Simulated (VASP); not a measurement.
All values below come from r2SCAN meta-GGA, VASP's PBE PAW potentials (set 64) (plane waves; VASP).

Gaps are without spin-orbit coupling.

```yaml
volume_per_atom: 20.27 Å³/atom
band gap (over mesh and band path): 0.73 eV
smallest direct gap (over mesh and band path): 2.36 eV
hill_bulk_modulus: 843 kbar
hill_shear_modulus: 39.2 GPa
```

Question: Which relaxed crystal gives these values?
A) BaF2, Fm-3m (225)
B) MnF2, P4_2/mnm (136)
C) CdS, Fm-3m (225)
D) As, R-3m (166)

Answer: C, CdS, Fm-3m (225)
